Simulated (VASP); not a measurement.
**How strain moves the gap of CdS (Hawleyite)**

Aim: follow the gap and pressure of CdS (Hawleyite) through compression, expansion and shear. All runs use LDA. The start is a cell from a database of measured crystal structures.

Program: VASP 6.6.1. Level of theory: LDA; plane waves and PAW (Cd, S). Results are calculated unless marked as measured.

## 1. The starting structure

Symmetry: F-43m, No. 216, cubic system. The conventional cell has a = 5.833 Å, b = 5.833 Å, c = 5.833 Å, α = 90.00°, β = 90.00°, γ = 90.00°. Cd has 4 S at 2.53 Å nearest. Nearest to S lie 4 Cd at 2.53 Å. Farther neighbours and most contacts between anions are not listed.

## 2. Reference run

A single point gives energy, forces and stress at these settings. LDA, the lowest rung, knows the local density alone.

File INCAR:

```
SYSTEM = CdS
PREC = Accurate
ENCUT = 400
EDIFF = 1E-06
NELM = 100
ISMEAR = -1
SIGMA = 0.05
LREAL = .FALSE.
ALGO = Normal
GGA = CA
NBANDS = 15
LORBIT = 11
LWAVE = .FALSE.
LCHARG = .FALSE.
KPAR = 2
ISIF = 2
```

File POSCAR:

```
CdS
1.0
    0.0000000000      2.9165000000      2.9165000000
    2.9165000000      0.0000000000      2.9165000000
    2.9165000000      2.9165000000      0.0000000000
Cd S
1 1
Direct
    0.0000000000      0.0000000000      0.0000000000
    0.2500000000      0.2500000000      0.2500000000
```

File KPOINTS:

```
Automatic mesh
0
Gamma
7 7 7
0 0 0
```

The projector-augmented-wave data sets are Cd and S (LDA family, release 64).

Started as:

```
> mpirun -np 2 vasp_std
```

Log:

```text
[banner, memory and clock lines left out]
running    2 mpi-ranks, on    1 nodes
 distrk:  each k-point on    1 cores,    2 groups
 distr:  one band on    1 cores,    1 groups

 POSCAR found type information on POSCAR CdS
 POSCAR found :  2 types and       2 ions
 LDA part: xc-table for (Slater(with rela. corr.)+CA(PZ))
 , standard interpolation
 POSCAR, INCAR and KPOINTS ok, starting setup
 FFT: planning ... GRIDC
 FFT: planning ... GRID_SOFT
 FFT: planning ... GRID
 WAVECAR not read
 entering main loop
       N       E                     dE             d eps       ncg     rms          rms(c)
DAV:   1     0.973999070023E+02    0.97400E+02   -0.78388E+03   608   0.888E+02
DAV:   2    -0.424878955140E+01   -0.10165E+03   -0.97210E+02   747   0.250E+02
DAV:   3    -0.788896603278E+01   -0.36402E+01   -0.36357E+01   719   0.497E+01
DAV:   4    -0.791114083596E+01   -0.22175E-01   -0.22173E-01   803   0.382E+00
DAV:   5    -0.791144520570E+01   -0.30437E-03   -0.30437E-03   712   0.418E-01    0.811E+00
DAV:   6    -0.742632220468E+01    0.48512E+00   -0.82008E-01   907   0.123E+01    0.643E+00
DAV:   7    -0.740061077952E+01    0.25711E-01   -0.16134E-01   705   0.302E+00    0.304E+00
DAV:   8    -0.739525869483E+01    0.53521E-02   -0.17414E-02   684   0.172E+00    0.232E-01
DAV:   9    -0.739479773997E+01    0.46095E-03   -0.20661E-03   768   0.727E-01    0.523E-02
DAV:  10    -0.739479072276E+01    0.70172E-05   -0.18499E-04   705   0.164E-01    0.589E-02
DAV:  11    -0.739480283502E+01   -0.12112E-04   -0.40665E-05   691   0.651E-02    0.129E-02
DAV:  12    -0.739479698670E+01    0.58483E-05   -0.19289E-05   914   0.599E-02    0.614E-03
DAV:  13    -0.739479713672E+01   -0.15003E-06   -0.14172E-06   601   0.884E-03
   1 F= -.73947971E+01 E0= -.73947963E+01  d E =-.157588E-05
```

Elapsed: 4 s, on 2 MPI ranks of AMD EPYC 9R45, shared host; peak memory 0.23 GiB; 7.1 s of CPU time.

The logs omit lines about the potential files and the build; timing stands in the text.

Parts of OUTCAR (step 2):

```text
ion  position               nearest neighbor table
   1  0.000  0.000  0.000-   2 2.53   2 2.53   2 2.53   2 2.53
   2  0.250  0.250  0.250-   1 2.53   1 2.53   1 2.53   1 2.53

  LATTYP: Found a face centered cubic cell.
 ALAT       =     5.8330000000

 Subroutine GETGRP returns: Found 24 space group operations
 (whereof 24 operations were pure point group operations)

The static configuration has the point symmetry T_d .

 Found     20 irreducible k-points:

   k-points           NKPTS =     20   k-points in BZ     NKDIM =     20   number of bands    NBANDS=     15

   dimension x,y,z NGX =    28 NGY =   28 NGZ =   28
   dimension x,y,z NGXF=    56 NGYF=   56 NGZF=   56

   ENCUT  =  400.0 eV  29.40 Ry    5.42 a.u.   6.73  6.73  6.73*2*pi/ulx,y,z

   NELECT =      18.0000    total number of electrons

 k-points in reciprocal lattice and weights: Automatic mesh
   0.00000000  0.00000000  0.00000000       0.003
   0.14285714  0.00000000  0.00000000       0.023
   0.28571429  0.00000000  0.00000000       0.023
   0.42857143  0.00000000  0.00000000       0.023
   0.14285714  0.14285714  0.00000000       0.017
   0.28571429  0.14285714  0.00000000       0.070
   0.42857143  0.14285714  0.00000000       0.070
  -0.42857143  0.14285714  0.00000000       0.070
  -0.28571429  0.14285714  0.00000000       0.070
[...]
-0.42857143  0.42857143  0.14285714       0.070
  -0.28571429  0.42857143  0.14285714       0.070

 average (electrostatic) potential at core
       1 -40.1176       2 -89.8446

 E-fermi :   1.6067

 k-point     1 :       0.0000    0.0000    0.0000
  band No.  band energies     occupation
    ...
      5      -6.1622      2.00000
      6      -6.1622      2.00000
      7       1.1288      1.99986
      8       1.1288      1.99986
      9       1.1288      1.99986
     10       2.0187      0.00053
     11       7.4880      0.00000
     12       7.4880      0.00000
     13       7.4880      0.00000
     14      12.2052      0.00000
    ...

 k-point     2 :       0.1429    0.0000    0.0000
  band No.  band energies     occupation
    ...
      5      -6.1641      2.00000
      6      -6.1641      2.00000
      7      -0.1723      2.00000
      8       0.9682      1.99999
      9       0.9682      1.99999
     10       3.0558      0.00000
     11       7.1714      0.00000
     12       7.7410      0.00000
     13       7.7410      0.00000
     14      11.8179      0.00000
    ...

 k-point     3 :       0.2857    0.0000    0.0000
  band No.  band energies     occupation
    ...
      5      -6.1542      2.00000
      6      -6.1542      2.00000
      7      -1.8604      2.00000
      8       0.6375      2.00000
      9       0.6375      2.00000
     10       3.8023      0.00000
     11       7.3659      0.00000
     12       8.0376      0.00000
     13       8.0376      0.00000
     14      11.7984      0.00000
    ...

  Total       -0.7423712     -0.7423712     -0.7423712     -0.0000000     -0.0000000     -0.0000000
  in kB      -23.9726352    -23.9726352    -23.9726352     -0.0000000     -0.0000000     -0.0000000
  external PRESSURE =     -23.9726352 kB  Pullay stress =       0.0000000 kB

  energy-cutoff  :      400.00
  volume of cell :       49.62
      direct lattice vectors                 reciprocal lattice vectors
     0.000000000  2.916500000  2.916500000    -0.171438368  0.171438368  0.171438368
     2.916500000  0.000000000  2.916500000     0.171438368 -0.171438368  0.171438368
     2.916500000  2.916500000  0.000000000     0.171438368  0.171438368 -0.171438368

 POSITION                                       TOTAL-FORCE (eV/Angst)
 -----------------------------------------------------------------------------------
      0.00000      0.00000      0.00000        -0.000000      0.000000     -0.000000
      1.45825      1.45825      1.45825         0.000000     -0.000000      0.000000
 -----------------------------------------------------------------------------------
    total drift:                                0.000000      0.000000     -0.000000

  FREE ENERGIE OF THE ION-ELECTRON SYSTEM (eV)
  ---------------------------------------------------
  free  energy   TOTEN  =        -7.3947971367 eV

  energy  without entropy=       -7.3947955608  energy(sigma->0) =       -7.39479635

 total charge
# of ion       s       p       d       tot
------------------------------------------
    1        0.442   0.334   9.549  10.325
    2        1.324   2.373   0.000   3.697
--------------------------------------------------
tot          1.765   2.707   9.549  14.021

[... 3 further parts left out ...]
```

The gap is read on the k-mesh alone, so it is an upper bound where the band edges lie off the mesh. At this level the cell is under a tension of 2.4 GPa, so at these settings it is away from equilibrium.

Numbers from this step:

* SCF cycles: 13
* electrons: 18
* bands: 15
* irreducible k-points: 20
* symmetry operations: 24
* free energy (TOTEN): -7.395 eV
* Fermi energy: 1.607 eV
* pressure: -2.397 GPa
* metallic: no
* valence top at k: 0, 0, 0
* conduction bottom at k: 0, 0, 0
* least direct gap at k: 0, 0, 0
* gap on the k-mesh: 0.8899 eV
* least direct gap on the k-mesh: 0.8899 eV

The pressure is -2.40 GPa and the largest force 0.000 eV/Å, so the cell is not at a minimum at these settings.

## 3. Bands, cell as listed

Levels along the symmetry lines show where the bands peak and cross; KPOINTS_OPT computes them in the converged potential.

Changes to INCAR since step 2:

```diff
@@ -10,3 +10,3 @@
 GGA = CA
-NBANDS = 15
+NBANDS = 21
 LORBIT = 11
@@ -15,2 +15 @@
 KPAR = 2
-ISIF = 2
```

POSCAR is that of step 2.

KPOINTS is that of step 2.

File KPOINTS_OPT:

```
Line mode
16
Line-mode
Reciprocal
  0.00000000   0.00000000   0.00000000 GAMMA
  0.50000000   0.00000000   0.50000000 X

  0.50000000   0.00000000   0.50000000 X
  0.50000000   0.25000000   0.75000000 W

  0.50000000   0.25000000   0.75000000 W
  0.37500000   0.37500000   0.75000000 K

  0.37500000   0.37500000   0.75000000 K
  0.00000000   0.00000000   0.00000000 GAMMA

  0.00000000   0.00000000   0.00000000 GAMMA
  0.50000000   0.50000000   0.50000000 L

  0.50000000   0.50000000   0.50000000 L
  0.62500000   0.25000000   0.62500000 U

  0.62500000   0.25000000   0.62500000 U
  0.50000000   0.25000000   0.75000000 W

  0.50000000   0.25000000   0.75000000 W
  0.50000000   0.50000000   0.50000000 L

  0.50000000   0.50000000   0.50000000 L
  0.37500000   0.37500000   0.75000000 K

  0.62500000   0.25000000   0.62500000 U
  0.50000000   0.00000000   0.50000000 X
```

Started as:

```
> mpirun -np 2 vasp_std
```

Log:

```text
[... set-up lines as in an earlier step ...]
 entering main loop
       N       E                     dE             d eps       ncg     rms          rms(c)
DAV:   1     0.101629246382E+03    0.10163E+03   -0.76808E+03   888   0.639E+02
DAV:   2    -0.363080066469E+01   -0.10526E+03   -0.98202E+02   955   0.195E+02
DAV:   3    -0.788883809607E+01   -0.42580E+01   -0.42350E+01   998   0.410E+01
DAV:   4    -0.791125335099E+01   -0.22415E-01   -0.22413E-01   966   0.297E+00
DAV:   5    -0.791144841898E+01   -0.19507E-03   -0.19507E-03  1016   0.255E-01    0.811E+00
DAV:   6    -0.742700379054E+01    0.48444E+00   -0.46415E-01  1108   0.881E+00    0.649E+00
DAV:   7    -0.740075309227E+01    0.26251E-01   -0.13325E-01   985   0.207E+00    0.302E+00
DAV:   8    -0.739519769204E+01    0.55554E-02   -0.13665E-02   943   0.114E+00    0.232E-01
DAV:   9    -0.739479418233E+01    0.40351E-03   -0.12554E-03  1027   0.459E-01    0.718E-02
DAV:  10    -0.739479123846E+01    0.29439E-05   -0.12053E-04   968   0.110E-01    0.591E-02
DAV:  11    -0.739479971667E+01   -0.84782E-05   -0.37853E-05   940   0.349E-02    0.223E-02
DAV:  12    -0.739479705029E+01    0.26664E-05   -0.47809E-06  1038   0.232E-02    0.723E-03
DAV:  13    -0.739479713013E+01   -0.79846E-07   -0.94458E-07   629   0.495E-03
   1 F= -.73947971E+01 E0= -.73947963E+01  d E =-.157653E-05
 Start KPOINTS_OPT (optional k-point list driver)
k-point batch [1-20\160]
       N       E                     dE             ncg
DAV:   1     0.459395625115E+03   -0.63616E+04      864
DAV:   2    -0.166976150877E+04   -0.21292E+04      963
DAV:   3    -0.175827917832E+04   -0.88518E+02      995
DAV:   4    -0.175872490897E+04   -0.44573E+00      983
DAV:   5    -0.175872860451E+04   -0.36955E-02      996
DAV:   6    -0.175872864955E+04   -0.45044E-04      974
DAV:   7    -0.175872865016E+04   -0.61044E-06      881
[...]
k-point batch [141-160\160]
       N       E                     dE             ncg
DAV:   1     0.233272668492E+03   -0.11185E+05      904
DAV:   2    -0.176687223081E+04   -0.20001E+04      935
DAV:   3    -0.184506042151E+04   -0.78188E+02     1062
DAV:   4    -0.184544835241E+04   -0.38793E+00      930
DAV:   5    -0.184545164331E+04   -0.32909E-02     1062
DAV:   6    -0.184545168492E+04   -0.41613E-04      957
DAV:   7    -0.184545168551E+04   -0.58820E-06      966
```

The job ended after 22 s (2 MPI ranks; peak memory 0.25 GiB).

OUTCAR, selected parts (step 3):

```text
The static configuration has the point symmetry T_d .

 Found     20 irreducible k-points:

   k-points           NKPTS =     20   k-points in BZ     NKDIM =     20   number of bands    NBANDS=     21

   NELECT =      18.0000    total number of electrons

 E-fermi :   1.6068

 k-point     1 :       0.0000    0.0000    0.0000
  band No.  band energies     occupation
    ...
      5      -6.1619      2.00000
      6      -6.1619      2.00000
      7       1.1289      1.99986
      8       1.1289      1.99986
      9       1.1289      1.99986
     10       2.0188      0.00053
     11       7.4881      0.00000
     12       7.4881      0.00000
     13       7.4881      0.00000
     14      12.2053      0.00000
    ...

 k-point     2 :       0.1429    0.0000    0.0000
  band No.  band energies     occupation
    ...
      5      -6.1637      2.00000
      6      -6.1637      2.00000
      7      -0.1722      2.00000
      8       0.9684      1.99999
      9       0.9684      1.99999
     10       3.0559      0.00000
     11       7.1715      0.00000
     12       7.7411      0.00000
     13       7.7411      0.00000
     14      11.8180      0.00000
    ...

  Total       -0.7462207     -0.7462207     -0.7462207     -0.0000000      0.0000000     -0.0000000
  in kB      -24.0969413    -24.0969413    -24.0969413     -0.0000000      0.0000000     -0.0000000
  external PRESSURE =     -24.0969413 kB  Pullay stress =       0.0000000 kB

 POSITION                                       TOTAL-FORCE (eV/Angst)
 -----------------------------------------------------------------------------------
      0.00000      0.00000      0.00000        -0.000000      0.000000      0.000000
      1.45825      1.45825      1.45825         0.000000     -0.000000     -0.000000
 -----------------------------------------------------------------------------------
    total drift:                                0.000000      0.000000      0.000000

  FREE ENERGIE OF THE ION-ELECTRON SYSTEM (eV)
  ---------------------------------------------------
  free  energy   TOTEN  =        -7.3947971301 eV

  energy  without entropy=       -7.3947955536  energy(sigma->0) =       -7.39479634

[... 8 parts as in an earlier step ...]

[... 5 further parts left out ...]
```

Spin-orbit coupling is off here; it would split degenerate levels.

Numbers from this step:

```yaml
bands: 21
pressure: -2.410 GPa
least_gap_on_mesh_and_path: 0.8898 eV
least_direct_gap_on_mesh_and_path: 0.8899 eV
```

The electronic bands at the labelled points (eV, zero at the valence-band top; v1 is the highest filled band, c1 the lowest empty one):

```tsv
point	v4	v3	v2	v1	c1	c2	c3	c4
Γ	-7.29	0.00	0.00	0.00	0.89	6.36	6.36	6.36
0.53 of the way	-7.24	-2.56	-1.15	-1.15	3.50	4.51	8.13	8.16
X	-6.84	-4.06	-1.92	-1.92	3.31	4.17	8.95	10.54
0.47 of the way	-6.75	-4.04	-2.12	-2.07	3.95	4.61	8.51	8.92
W	-6.65	-4.00	-2.34	-2.25	5.24	5.29	7.02	7.82
0.53 of the way	-6.68	-4.02	-2.54	-1.82	4.48	5.30	7.66	8.29
K	-6.70	-4.04	-2.61	-1.57	4.02	5.29	8.26	8.90
0.47 of the way	-7.21	-3.02	-1.56	-0.50	3.58	5.96	6.47	7.19
Γ	-7.29	0.00	0.00	0.00	0.89	6.36	6.36	6.36
0.47 of the way	-7.29	-2.38	-0.37	-0.37	2.50	6.04	6.84	6.84
L	-6.91	-4.52	-0.77	-0.77	2.78	6.84	6.84	7.23
0.53 of the way	-6.80	-4.26	-1.93	-1.12	3.94	5.71	7.49	7.66
U	-6.70	-4.04	-2.61	-1.57	4.02	5.29	8.26	8.90
0.53 of the way	-6.68	-4.02	-2.52	-1.89	4.60	5.31	7.53	8.21
W	-6.65	-4.00	-2.34	-2.25	5.24	5.29	7.02	7.82
0.47 of the way	-6.78	-4.19	-2.09	-1.32	4.32	5.56	6.99	8.31
L	-6.91	-4.52	-0.77	-0.77	2.78	6.84	6.84	7.23
0.47 of the way	-6.82	-4.31	-1.73	-1.05	3.78	5.82	7.48	7.49
K	-6.70	-4.04	-2.61	-1.57	4.02	5.29	8.26	8.90
jump to U	-6.70	-4.04	-2.61	-1.57	4.02	5.29	8.26	8.90
0.47 of the way	-6.78	-4.04	-2.24	-1.82	3.64	4.53	8.68	9.81
X	-6.84	-4.06	-1.92	-1.92	3.31	4.17	8.95	10.54
```

Of the projections kept (Cd, S), the largest for each band there; the rest of the weight can lie on other orbitals:

```tsv
point	v4	v3	v2	v1	c1	c2	c3	c4
Γ	Cd 1.00	S 0.79	S 0.79	S 0.79	Cd 0.54	Cd 0.99	Cd 0.99	Cd 0.99
X	Cd 0.93	Cd 0.55	S 0.78	S 0.78	Cd 0.77	Cd 0.74	S 0.80	Cd 0.53
W	Cd 0.92	S 0.51	S 0.77	S 0.69	S 0.59	Cd 0.52	Cd 0.73	Cd 0.54
K	Cd 0.93	S 0.51	S 0.71	S 0.77	Cd 0.75	S 0.53	S 0.73	Cd 0.61
Γ	Cd 1.00	S 0.79	S 0.79	S 0.79	Cd 0.54	Cd 0.99	Cd 0.99	Cd 0.99
L	Cd 0.95	S 0.59	S 0.78	S 0.78	Cd 0.69	Cd 0.90	Cd 0.90	S 0.80
```

The path finds the gap of the mesh within 0.02 eV, so the mesh comes close to both band edges.

(Continued in part 2 of 4.)

[Lines on the potential files, build, host, timing and source positions are cut from VASP's logs without a mark.]

[Logs are printed without paths, hosts, clocks, repeated set-up lines and the standing remarks that a program may print on its own settings, such as how far it seeks lower states.]

[Hosts, paths, dates, database ids (printed as entryN), source tags and the programs' standing remarks are cut or masked in the printed files.]

[A measured line is paired with the nearest computed mode of its activity, which favours agreement.]

[In band tables of VASP the shares of atoms and orbitals are scaled to a sum of 1 inside the atoms' spheres.]
